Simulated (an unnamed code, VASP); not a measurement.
# Cross-check of Pt (210) between VASP and the unnamed code

Wanted: the spread between two codes on one cell, functional and k mesh. The cell is taken from a series of runs on this material, whose earlier steps may have relaxed, scaled, displaced or heated it; both programs get it as it stands.

Method: plane waves, with VASP 6.6.1 beside it; LDA, in the unnamed code.

## (1) The starting structure

The cell holds 11 atoms: 11 Pt. Cell: a = 3.920 Å, b = 4.801 Å, c = 25.765 Å, α = 90.0°, β = 90.0°, γ = 114.1°. Vacuum lies along c.

Coordinates:

```
Pt
1.0
     3.92000    0.00000    0.00000
    -1.96000    4.38269    0.00000
     0.00000    0.00000   25.76539
Pt
11
Cartesian
  0.0000 0.8765 8.5000
  1.9600 2.6296 9.3765
  1.9600 0.0000 10.2531
  0.0006 1.7739 11.0792
  1.9596 3.5638 11.9647
  1.9598 0.9583 12.8378
  0.0008 2.6815 13.6745
  -0.0007 0.0750 14.4882
  1.9594 1.9425 15.5024
  -0.0001 3.6446 16.2977
  -0.0011 0.9625 16.9342
```

## (2) VASP: single point, LDA

With cell and atoms fixed, the geometry can't cause a difference; cores, projectors, grids and the points listed under the comparison can.

Lines of VASP's logs that name or quote its potential files are left out.

INCAR reads:

```
SYSTEM = Pt
PREC = Accurate
ENCUT = 400
EDIFF = 1E-06
NELM = 120
ISMEAR = -1
SIGMA = 0.05
LREAL = .FALSE.
ALGO = Normal
GGA = PW92
NBANDS = 68
LASPH = .TRUE.
LORBIT = 11
LWAVE = .FALSE.
LCHARG = .FALSE.
ISIF = 2
LDIPOL = .TRUE.
IDIPOL = 3
DIPOL = 0.5 0.5 0.497
LVHAR = .TRUE.
GGA_COMPAT = .FALSE.
NELMDL = -8
KPAR = 2
```

POSCAR reads:

```
Pt
1.0
    3.9200000000      0.0000000000      0.0000000000
   -1.9600000000      4.3826932400      0.0000000000
    0.0000000000      0.0000000000     25.7653864718
Pt
11
Direct
    0.1000000000      0.2000000000      0.3298999613
    0.8000000000      0.6000000000      0.3639199690
    0.5000000000      0.0000000000      0.3979399768
    0.2025233847      0.4047620183      0.4300043002
    0.9064672025      0.8131619366      0.4643723681
    0.6092679169      0.2186550892      0.4982589461
    0.3061316490      0.6118426061      0.5307311492
    0.0083789104      0.0171025323      0.5623116479
    0.7214681052      0.4432208804      0.6016745211
    0.4157625548      0.8315971817      0.6325442827
    0.1095217182      0.2196110330      0.6572444907
```

KPOINTS reads:

```
Automatic mesh
0
Gamma
16 14 1
0 0 0
```

PAW data sets: Pt (LDA family, release 64).

Started as:

```console
$ mpirun -np 2 vasp_std
```

Numbers of over 12 decimals in the logs are rounded to 6 here.

The log of the run:

```text
[banner, memory and clock lines left out]
running    2 mpi-ranks, on    1 nodes
 distrk:  each k-point on    1 cores,    2 groups
 distr:  one band on    1 cores,    1 groups

 POSCAR found type information on POSCAR Pt
 POSCAR found :  1 types and      11 ions
|                                                                             |
|               ----> ADVICE to this user running VASP <----                  |
|                                                                             |
|     You enforced a specific xc type in the INCAR file but a different       |
|     [... a line on the potential file left out ...]
|     I HOPE YOU KNOW WHAT YOU ARE DOING!                                     |
|                                                                             |

 LDA part: xc-table for (Slater(with rela. corr.)+PW92), standard interpolation
|                                                                             |
|           W    W    AA    RRRRR   N    N  II  N    N   GGGG   !!!           |
|           W    W   A  A   R    R  NN   N  II  NN   N  G    G  !!!           |
|           W    W  A    A  R    R  N N  N  II  N N  N  G       !!!           |
|           W WW W  AAAAAA  RRRRR   N  N N  II  N  N N  G  GGG   !            |
|           WW  WW  A    A  R   R   N   NN  II  N   NN  G    G                |
|           W    W  A    A  R    R  N    N  II  N    N   GGGG   !!!           |
|                                                                             |
|     Your reciprocal lattice and k-lattice belong to different lattice       |
|     classes:                                                                |
|                                                                             |
|        The reciprocal lattice is base centered orthorhombic,                |
|        whereas your k-lattice is simple monoclinic.                         |
|                                                                             |
|     Results are often still useful ...                                      |
|                                                                             |

 POSCAR, INCAR and KPOINTS ok, starting setup
 FFT: planning ... GRIDC
 FFT: planning ... GRID_SOFT
 FFT: planning ... GRID
 WAVECAR not read
 entering main loop
       N       E                     dE             d eps       ncg     rms          rms(c)
DAV:   1     0.668166417898E+03    0.66817E+03   -0.43032E+04 15512   0.113E+03
DAV:   2    -0.371767141574E+02   -0.70534E+03   -0.65253E+03 19056   0.261E+02
DAV:   3    -0.802506696130E+02   -0.43074E+02   -0.39201E+02 18048   0.612E+01
DAV:   4    -0.816952034657E+02   -0.14445E+01   -0.14029E+01 20120   0.110E+01
DAV:   5    -0.817318478666E+02   -0.36644E-01   -0.36574E-01 18788   0.174E+00
DAV:   6    -0.817334663647E+02   -0.16185E-02   -0.16182E-02 20852   0.345E-01
DAV:   7    -0.817335092868E+02   -0.42922E-04   -0.42917E-04 18896   0.560E-02
DAV:   8    -0.817335112194E+02   -0.19325E-05   -0.19325E-05 17824   0.109E-02    0.398E+01
DAV:   9    -0.831095514450E+02   -0.13760E+01   -0.21574E+01 17176   0.268E+01    0.375E+01
DAV:  10    -0.118582258237E+03   -0.35473E+02   -0.11658E+02 23048   0.717E+01    0.477E+01
DAV:  11    -0.103820408853E+03    0.14762E+02   -0.16461E+02 23972   0.720E+01    0.408E+01
DAV:  12    -0.926664007895E+02    0.11154E+02   -0.56230E+01 19304   0.443E+01    0.303E+01
DAV:  13    -0.865956359200E+02    0.60708E+01   -0.31132E+01 16688   0.378E+01    0.219E+01
DAV:  14    -0.816449983947E+02    0.49506E+01   -0.10187E+01 17132   0.200E+01    0.157E+01
[...]
DAV:  40    -0.769077879070E+02   -0.71606E-05   -0.47577E-06 10392   0.104E-02    0.131E-02
DAV:  41    -0.769077971662E+02   -0.92592E-05   -0.33117E-06 11208   0.803E-03    0.610E-03
DAV:  42    -0.769077992662E+02   -0.21000E-05   -0.64377E-07 10584   0.475E-03    0.286E-03
DAV:  43    -0.769078036837E+02   -0.44175E-05   -0.89672E-07  9880   0.458E-03    0.473E-03
DAV:  44    -0.769078073077E+02   -0.36240E-05   -0.29238E-07 10048   0.238E-03    0.278E-03
DAV:  45    -0.769078088182E+02   -0.15105E-05   -0.92605E-08  9908   0.971E-04    0.231E-03
DAV:  46    -0.769078103509E+02   -0.15327E-05   -0.13074E-07  9856   0.156E-03    0.106E-03
DAV:  47    -0.769078112846E+02   -0.93369E-06   -0.74422E-08  9812   0.108E-03
   1 F= -.76907811E+02 E0= -.76820873E+02  d E =-.173877E+00
```

OUTCAR, selected parts (step 2):

```text
ion  position               nearest neighbor table
   1  0.100  0.200  0.330-   4 2.73   3 2.77   3 2.77   2 2.77   2 2.77   2 2.77
   2  0.800  0.600  0.364-   4 2.73   4 2.73   5 2.75   1 2.77   1 2.77   3 2.77   3 2.77   1 2.77
                             3 2.77
   3  0.500  0.000  0.398-   5 2.73   5 2.73   4 2.74   6 2.76   4 2.77   4 2.77   1 2.77   1 2.77
                             2 2.77   2 2.77   2 2.77
   4  0.203  0.405  0.430-   1 2.73   2 2.73   2 2.73   3 2.74   5 2.74   7 2.75   6 2.76   6 2.76
                             3 2.77   3 2.77   5 2.80   5 2.80
   5  0.906  0.813  0.464-   8 2.68   3 2.73   3 2.73   4 2.74   7 2.75   7 2.75   6 2.75   2 2.75
                             6 2.79   6 2.79   4 2.80   4 2.80
   6  0.609  0.219  0.498-   8 2.71   8 2.71   7 2.74   7 2.74   5 2.75   4 2.76   3 2.76   4 2.76
                             5 2.79   5 2.79   7 2.79   9 2.84
   7  0.306  0.612  0.531-   8 2.73   6 2.74   6 2.74   5 2.75   5 2.75   4 2.75   8 2.77   8 2.77
                             9 2.78   9 2.78   6 2.79  10 2.79
   8  0.008  0.017  0.562-  11 2.60   5 2.68   6 2.71   6 2.71   9 2.71   7 2.73   7 2.77   7 2.77
                            10 2.79  10 2.79   9 2.89   9 2.89
   9  0.721  0.443  0.602-  11 2.62  11 2.62   8 2.71  10 2.71  10 2.72   7 2.78   7 2.78  10 2.80
                             6 2.84   8 2.89   8 2.89
  10  0.416  0.832  0.633-  11 2.67  11 2.67   9 2.71   9 2.72  11 2.76   8 2.79   8 2.79   7 2.79
                             9 2.80
  11  0.110  0.220  0.657-   8 2.60   9 2.62   9 2.62  10 2.67  10 2.67  10 2.76

  LATTYP: Found a base centered orthorhombic cell.
 ALAT       =     3.9200000000
 B/A-ratio  =     2.2360679796
 C/A-ratio  =     6.5728026714

 Subroutine GETGRP returns: Found  1 space group operations
 (whereof  1 operations were pure point group operations)

The static configuration has the point symmetry C_1 .

 Found    114 irreducible k-points:

   k-points           NKPTS =    114   k-points in BZ     NKDIM =    114   number of bands    NBANDS=     68

   dimension x,y,z NGX =    28 NGY =   32 NGZ =  168
   dimension x,y,z NGXF=    56 NGYF=   64 NGZF=  336

   ENCUT  =  400.0 eV  29.40 Ry    5.42 a.u.   6.39  7.83 42.02*2*pi/ulx,y,z

   NELECT =     110.0000    total number of electrons

 k-points in reciprocal lattice and weights: Automatic mesh
   0.00000000  0.00000000  0.00000000       0.004
   0.06250000 -0.00000000  0.00000000       0.009
   0.12500000 -0.00000000  0.00000000       0.009
   0.18750000 -0.00000000  0.00000000       0.009
   0.25000000 -0.00000000  0.00000000       0.009
   0.31250000 -0.00000000  0.00000000       0.009
   0.37500000 -0.00000000  0.00000000       0.009
   0.43750000 -0.00000000  0.00000000       0.009
   0.50000000 -0.00000000  0.00000000       0.004
[...]
0.43750000  0.50000000  0.00000000       0.009
   0.50000000  0.50000000  0.00000000       0.004

 dipolmoment           0.000000      0.000000      0.009663 electrons x Angstroem

 average (electrostatic) potential at core
       1 -72.4756       2 -73.1251       3 -73.4501       4 -73.5771       5 -73.6270
       6 -73.5287       7 -73.5698       8 -73.6387       9 -73.4371      10 -73.1677
      11 -72.8341

 E-fermi :   0.6656

 k-point     1 :       0.0000    0.0000    0.0000
  band No.  band energies     occupation
    ...
     51       0.1621      1.99992
     52       0.5375      1.85673
     53       0.5976      1.59159
     54       0.5985      1.58547
     55       0.6554      1.10211
     56       0.8509      0.04795
     57       0.9088      0.01533
     58       1.0879      0.00043
     59       1.2424      0.00002
     60       2.3790      0.00000
    ...

 k-point     2 :       0.0625   -0.0000    0.0000
  band No.  band energies     occupation
    ...
     50       0.1271      1.99996
     51       0.2480      1.99953
     52       0.3970      1.99076
     53       0.5215      1.89399
     54       0.6317      1.32651
     55       0.7255      0.46352
     56       0.7717      0.21400
     57       0.8553      0.04406
     58       1.0193      0.00169
     59       1.1923      0.00005
    ...

 k-point     3 :       0.1250   -0.0000    0.0000
  band No.  band energies     occupation
    ...
     51       0.2304      1.99967
     52       0.3059      1.99850
     53       0.4422      1.97732
     54       0.5195      1.89777
     55       0.6700      0.95605
     56       0.7548      0.28749
     57       0.7931      0.14477
     58       1.0048      0.00226
     59       1.0822      0.00048
     60       2.5329      0.00000
    ...

  Total       -8.9260688    -12.0647045     -2.8777594      0.0029404     -0.1887078      0.0080391
  in kB      -32.3077722    -43.6680170    -10.4160069      0.0106427     -0.6830250      0.0290972
  external PRESSURE =     -28.7972654 kB  Pullay stress =       0.0000000 kB

  energy-cutoff  :      400.00
  volume of cell :      442.65
      direct lattice vectors                 reciprocal lattice vectors
     3.920000000  0.000000000  0.000000000     0.255102041  0.114085101  0.000000000
    -1.960000000  4.382693240  0.000000000     0.000000000  0.228170202  0.000000000
     0.000000000  0.000000000 25.765386472     0.000000000  0.000000000  0.038811760

 POSITION                                       TOTAL-FORCE (eV/Angst)
 -----------------------------------------------------------------------------------
      0.00000      0.87654      8.50000        -0.000527      0.142447      1.775398
      1.96000      2.62962      9.37654         0.002570     -0.063620     -0.489302
      1.96000      0.00000     10.25308         0.000227     -0.057091     -1.297644
      0.00056      1.77395     11.07923        -0.009324     -0.033783      0.015029
      1.95955      3.56384     11.96473         0.009508     -0.023341      0.020044
      1.95977      0.95830     12.83783         0.003957      0.014684     -0.009640
      0.00082      2.68152     13.67449        -0.015453      0.017136      0.019468
     -0.00068      0.07496     14.48818         0.007290      0.019014     -0.051890
      1.95944      1.94250     15.50238         0.001456      0.007613      0.027102
     -0.00014      3.64464     16.29775        -0.006791     -0.009303      0.020206
     -0.00111      0.96249     16.93416         0.007085     -0.013756     -0.028772
 -----------------------------------------------------------------------------------
    total drift:                                0.000379      0.000260      0.000195

  FREE ENERGIE OF THE ION-ELECTRON SYSTEM (eV)
  ---------------------------------------------------
  free  energy   TOTEN  =       -76.9078112846 eV

  energy  without entropy=      -76.7339345591  energy(sigma->0) =      -76.82087292

 vacuum level on the upper side and lower side of the slab         6.263         6.161

 total charge
# of ion       s       p       d       tot
------------------------------------------
    1        0.595   0.293   8.109   8.996
    2        0.637   0.488   8.014   9.139
    3        0.641   0.587   8.027   9.255
    4        0.647   0.625   8.054   9.326
    5        0.656   0.636   8.063   9.354
    6        0.644   0.627   8.072   9.343
    7        0.648   0.623   8.065   9.336
    8        0.658   0.643   8.061   9.362
    9        0.659   0.590   8.048   9.297
   10        0.654   0.507   8.027   9.188
   11        0.663   0.399   8.111   9.173
--------------------------------------------------
tot          7.101   6.017  88.652 101.769

[... 3 further parts left out ...]
```

(Part 1 of 2 ends here.)

[Lines on the potential files, build, host, timing and source positions are cut from VASP's logs without a mark.]

[Logs are printed without paths, hosts, clocks, repeated set-up lines and the standing remarks that a program may print on its own settings, such as how far it seeks lower states.]

[Hosts, paths, dates, database ids (printed as entryN), source tags and the programs' standing remarks are cut or masked in the printed files.]

[VASP runs that did not converge can be left out without a line of their own.]
